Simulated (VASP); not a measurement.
A 63-atom supercell of CdTe (zinc blende) holds Te vacancy in charge state +0. It is relaxed twice, with the total moment held at 0 and at 2 μB. These are PBE GGA, VASP's PBE PAW potentials (set 64) (plane waves; VASP) values and carry that method's errors. Run with PREC = Normal, LREAL = Auto, ISYM = 0, EDIFF = 1E-5, 400 eV cut-off, 1×1×1 Γ-centred mesh, Gaussian smearing of 0.050 eV, potentials Cd Te.

The supercell is sampled at Γ alone, which is coarse: total energies, pressure and levels can be off, energies of defects by several tenths of an eV.

Question: Which spin state lies lower, and by how much?

Answer: The state with 0 μB lies lower, by 1.02 eV.

The cell is a supercell with a defect, built from CdTe (zinc blende).
